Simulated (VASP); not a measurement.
# TaSnO3 (P4mm) in VASP: single point with r2SCAN

Aim: the single point of TaSnO3 with r2SCAN.

Everything below comes from runs of VASP 6.6.1. Logs are shortened: lines on timing, memory, paths and dates and some standing lists are left out, and cuts for length are marked.

### Step 1. The cell of the first run

Symmetry: P4mm, No. 99, tetragonal system. Conventional cell: a = 3.323 Å, b = 3.323 Å, c = 6.886 Å, α = 90.00°, β = 90.00°, γ = 90.00°. Within 2.5 Å of Ta (site symmetry 4mm) lie 4 O at 1.89 Å. Sn (site symmetry 4mm) has 1 O at 2.12 Å within 2.8 Å. O (site symmetry 4mm) has 1 Sn at 2.12 Å and 4 Ta at 2.66 Å and 4 O at 2.72 Å within 2.8 Å. Within 2.5 Å of O (site symmetry 2mm) lie 2 Ta at 1.89 Å and 4 O at 2.35 Å.

### Step 2. Single point, r2SCAN

Contents of POSCAR:

```
TaSnO3
1.0
    3.3231358727      0.0000000000      0.0000000000
    0.0000000000      3.3231358727      0.0000000000
    0.0000000000      0.0000000000      6.8860565874
Ta Sn O
1 1 3
Direct
    0.0000000000      0.0000000000      0.1742165930
    0.5000000000      0.5000000000      0.6842407965
    0.5000000000      0.5000000000      0.9917333941
    0.0000000000      0.5000000000      0.3049046081
    0.5000000000      0.0000000000      0.3049046081
```

Contents of INCAR.step1:

```
SYSTEM = TaSnO3
PREC     = Accurate       ! precision mode
ENCUT    = 520            ! plane-wave cutoff, eV
ISMEAR   = 0              ! smearing method
SIGMA    = 0.1            ! smearing width, eV
LREAL    = .FALSE.        ! projectors in reciprocal space
LASPH    = .TRUE.         ! aspherical terms in the spheres
NELM     = 100            ! most SCF steps
NBANDS   = 30             ! bands
GGA      = PE             ! functional
ALGO     = Normal         ! electronic algorithm
EDIFF    = 1E-4           ! SCF threshold, eV
LWAVE    = .TRUE.         ! write WAVECAR
LCHARG   = .FALSE.        ! write CHGCAR
```

Contents of INCAR.step2:

```
SYSTEM = TaSnO3
PREC     = Accurate       ! precision mode
ENCUT    = 520            ! plane-wave cutoff, eV
EDIFF    = 1E-6           ! SCF threshold, eV
ISMEAR   = 0              ! smearing method
SIGMA    = 0.1            ! smearing width, eV
LREAL    = .FALSE.        ! projectors in reciprocal space
LASPH    = .TRUE.         ! aspherical terms in the spheres
NELM     = 100            ! most SCF steps
ALGO     = Normal         ! electronic algorithm
ISIF     = 2              ! what is computed and relaxed
LWAVE    = .FALSE.        ! write WAVECAR
LCHARG   = .FALSE.        ! write CHGCAR
METAGGA  = R2SCAN         ! meta-GGA
LMIXTAU  = .TRUE.       
NBANDS   = 30             ! bands
ISTART   = 1
```

Contents of KPOINTS:

```
Automatic mesh
0
G
  12 12 6
  0 0 0
```

Potentials or basis: VASP PAW PBE potentials, release 64 (Ta_pv, Sn_d, O).

Launch:

```console
> cat potpaw_PBE.64/Ta_pv/POTCAR potpaw_PBE.64/Sn_d/POTCAR potpaw_PBE.64/O/POTCAR > POTCAR
> cp INCAR.step1 INCAR
> mpirun -np 1 vasp_std > vasp.out
> cp INCAR.step2 INCAR
> mpirun -np 1 vasp_std > vasp.out
```

OUTCAR:

```text
SYSTEM = TaSnO3
   PREC = Accurate
   ENCUT = 520
   EDIFF = 1E-6
   ISMEAR = 0
   LREAL = .FALSE.
   LASPH = .TRUE.
   NELM = 100
   ISIF = 2
   METAGGA = R2SCAN
   ISTART = 1

 ion  position               nearest neighbor table
   1  0.000  0.000  0.174-   4 1.89   5 1.89   4 1.89   5 1.89   3 2.66   3 2.66   3 2.66   3 2.66

   2  0.500  0.500  0.684-   3 2.12
   3  0.500  0.500  0.992-   2 2.12   1 2.66   1 2.66   1 2.66   1 2.66
   4  0.000  0.500  0.305-   1 1.89   1 1.89
   5  0.500  0.000  0.305-   1 1.89   1 1.89

  LATTYP: Found a simple tetragonal cell.
 ALAT       =     3.3231358727
 C/A-ratio  =     2.0721561956

  Lattice vectors:

 A1 = (   3.3231358727,   0.0000000000,   0.0000000000)
 A2 = (   0.0000000000,   3.3231358727,   0.0000000000)
 A3 = (   0.0000000000,   0.0000000000,   6.8860565874)

Analysis of symmetry for initial positions (statically):
=====================================================================
 Subroutine PRICEL returns:
 Original cell was already a primitive cell.

 Routine SETGRP: Setting up the symmetry group for a
 simple tetragonal supercell.

 Subroutine GETGRP returns: Found  8 space group operations
 (whereof  8 operations were pure point group operations)
 out of a pool of 16 trial point group operations.

The static configuration has the point symmetry C_4v.

Analysis of symmetry for dynamics (positions and initial velocities):
=====================================================================
 Subroutine PRICEL returns:
 Original cell was already a primitive cell.

 Routine SETGRP: Setting up the symmetry group for a
 simple tetragonal supercell.

 Subroutine GETGRP returns: Found  8 space group operations
 (whereof  8 operations were pure point group operations)
 out of a pool of 16 trial point group operations.

The dynamic configuration has the point symmetry C_4v.

 Subroutine INISYM returns: Found  8 space group operations
 (whereof  8 operations are pure point group operations),
 and found     1 'primitive' translations

----------------------------------------------------------------------------------------

                                     Primitive cell

  volume of cell :      76.0443

  direct lattice vectors                    reciprocal lattice vectors
     3.323135873  0.000000000  0.000000000     0.300920588  0.000000000  0.000000000
[... 92 lines left out ...]
   EDIFF  = 0.1E-05   stopping-criterion for ELM
   LREAL  =      F    real-space projection
   EDIFFG = 0.1E-04   stopping-criterion for IOM
   NSW    =      0    number of steps for IOM
   IBRION =     -1    ionic relax: 0-MD 1-quasi-New 2-CG
   NFREE  =      0    steps in history (QN), initial steepest desc. (CG)
   ISIF   =      2    stress and relaxation
   ISYM   =      2    0-nonsym 1-usesym 2-fastsym
   POTIM  = 0.5000    time-step for ionic-motion
   TEBEG  =    0.0;   TEEND  =   0.0 temperature during run
   PSTRESS=    0.0 pullay stress
   NELECT =      43.0000    total number of electrons
   NUPDOWN=      -1.0000    fix difference up-down
   EMIN   =  10.00;   EMAX   =-10.00  energy-range for DOS
   EFERMI =   0.00;   METHOD = LEGACY
   ISMEAR =     0;   SIGMA  =   0.10  broadening in eV -4-tet -1-fermi 0-gaus
   EFERMI_NEDOS =   21; number of points for ismear=-14 and -15
   IALGO  =     38    algorithm
   IMIX   =      4    mixing-type and parameters
     AMIX     =   0.40;   BMIX     =  1.00
     AMIX_MAG =   1.60;   BMIX_MAG =  1.00
  volume/ion in A,a.u.               =      15.21       102.63
  Fermi-wavevector in a.u.,A,eV,Ry     =   1.353761  2.558238 24.934980  1.832669
  Thomas-Fermi vector in A             =   2.480989
   LORBIT       =      0    0 simple, 1 ext, 2 COOP (PROOUT), +10 PAW based schemes
   METAGGA = R2SCAN    functional components
   LHFCALC =     F    Hartree Fock is set to
   AEXX    =    0.0000 exact exchange contribution
   IVDW    =     0    specifies the selected vdW correction
   LEPSILON=     F    determine dielectric tensor
   LRPA    =     F    only Hartree local field effects (RPA)
 non-spin polarized calculation
 Gauss-broadening in eV      SIGMA  =   0.10
  energy-cutoff  :      520.00
  volume of cell :       76.04
 maximum number of plane-waves:      2080
 NGX is ok and might be reduce to    28
   NGX = 13   NGY = 13   NGZ = 25

 number of electron      43.0000022 magnetization

 Free energy of the ion-electron system (eV)
  ---------------------------------------------------
  ext. energy  EPLUGINS =         0.00000000
  ---------------------------------------------------
  free energy    TOTEN  =       -99.43854004 eV

  energy without entropy =      -99.43308286  energy(sigma->0) =      -99.43581145

 E-fermi :   4.9271     XC(G=0): -11.1999

 val. band max:        4.8728092651   @ k =   0.3333   0.0833   0.0000
 cond. band min:       4.9322434783   @ k =   0.4167   0.4167   0.3333
 fundamental gap:      0.0594342132
 Fermi energy:         4.9271245591

 k-point     1 :       0.0000    0.0000    0.0000
  band No.  band energies     occupation
      1     -32.7776      2.00000
      2     -32.3844      2.00000
      3     -32.3844      2.00000
      4     -17.2836      2.00000
      5     -17.1788      2.00000
      6     -16.9765      2.00000
[... 781 lines left out ...]
     29      11.5692      0.00000
     30      12.2732      0.00000

 [... further k-points ...]

------------------------ aborting loop because EDIFF is reached ----------------------------------------

  FORCE on cell =-STRESS in cart. coord.  units (eV):
  Direction    XX          YY          ZZ          XY          YZ          ZX
  --------------------------------------------------------------------------------------
  -------------------------------------------------------------------------------------
  Total        0.6465336      0.6465336      0.4923131      0.0000000      0.0000000      0.0000000
  in kB       13.6218127     13.6218127     10.3725413      0.0000000      0.0000000      0.0000000
  external PRESSURE =      12.5387222 kB  Pullay stress =       0.0000000 kB

 VOLUME and BASIS-vectors are now :
 -----------------------------------------------------------------------------
  energy-cutoff  :      520.00
  volume of cell :       76.04
      direct lattice vectors                 reciprocal lattice vectors
     3.323135873  0.000000000  0.000000000     0.300920588  0.000000000  0.000000000
     0.000000000  3.323135873  0.000000000     0.000000000  0.300920588  0.000000000
     0.000000000  0.000000000  6.886056587     0.000000000  0.000000000  0.145220997

 POSITION                                       TOTAL-FORCE (eV/Angst)
 -----------------------------------------------------------------------------------
      0.00000      0.00000      1.19967         0.000000      0.000000     -0.383410
      1.66157      1.66157      4.71172        -0.000000     -0.000000     -0.076902
      1.66157      1.66157      6.82913         0.000000      0.000000      0.041990
      0.00000      1.66157      2.09959         0.000000      0.000000      0.209161
      1.66157      0.00000      2.09959         0.000000      0.000000      0.209161
 -----------------------------------------------------------------------------------
    total drift:                                0.000000      0.000000     -0.008213

  FREE ENERGIE OF THE ION-ELECTRON SYSTEM (eV)
  ---------------------------------------------------
  free  energy   TOTEN  =       -99.4385400398 eV

  energy  without entropy=      -99.4330828587  energy(sigma->0) =      -99.43581145
```

OSZICAR.step1:

```text
N       E                     dE             d eps       ncg     rms          rms(c)
DAV:   1     0.483076255461E+03    0.48308E+03   -0.22005E+04  7044   0.183E+03
DAV:   2     0.142794086246E+02   -0.46880E+03   -0.44354E+03  7500   0.542E+02
DAV:   3    -0.453512970905E+02   -0.59631E+02   -0.58548E+02  7834   0.163E+02
DAV:   4    -0.477727872950E+02   -0.24215E+01   -0.24122E+01  7964   0.352E+01
DAV:   5    -0.478282857292E+02   -0.55498E-01   -0.55486E-01  7834   0.566E+00    0.364E+01
DAV:   6    -0.384294068250E+02    0.93989E+01   -0.37806E+01  7554   0.512E+01    0.116E+01
DAV:   7    -0.381763441330E+02    0.25306E+00   -0.41110E+00  7426   0.123E+01    0.957E+00
DAV:   8    -0.380734795750E+02    0.10286E+00   -0.93101E-01  8432   0.694E+00    0.231E+00
DAV:   9    -0.380453303887E+02    0.28149E-01   -0.28860E-01  7810   0.330E+00    0.881E-01
DAV:  10    -0.380342300811E+02    0.11100E-01   -0.30988E-02  7866   0.129E+00    0.275E-01
DAV:  11    -0.380342822418E+02   -0.52161E-04   -0.67221E-03  7558   0.476E-01    0.159E-01
DAV:  12    -0.380343386455E+02   -0.56404E-04   -0.66951E-04  8024   0.236E-01
   1 F= -.38034339E+02 E0= -.38030830E+02  d E =-.701822E-02
```

Run time: 21 min. Hardware: 1 thread of Intel Xeon 8259CL, shared host; peak memory 0.39 GiB.

What came out:

- Free energy: -99.4385 eV
- Pressure: 1.3 GPa
- Largest force: 0.383 eV/Å
- Band gap on the k mesh: zero (an odd number of electrons rules out a gap without spin polarisation)

Forces on the atoms (eV/Å):
```
Ta   0.000  0.000 -0.383
Sn   0.000  0.000 -0.077
O    0.000  0.000  0.042
O    0.000  0.000  0.209
O    0.000  0.000  0.209
```

Caveat: the PAW data sets were made with another functional, which shifts forces and pressure a little; spin-orbit coupling is left out, which moves the levels of the heavy elements; an odd number of electrons without spin polarisation forces a metal; a magnetic or distorted state may lie lower.

The gap in the log of VASP goes by the Fermi energy; the results here count the filled bands.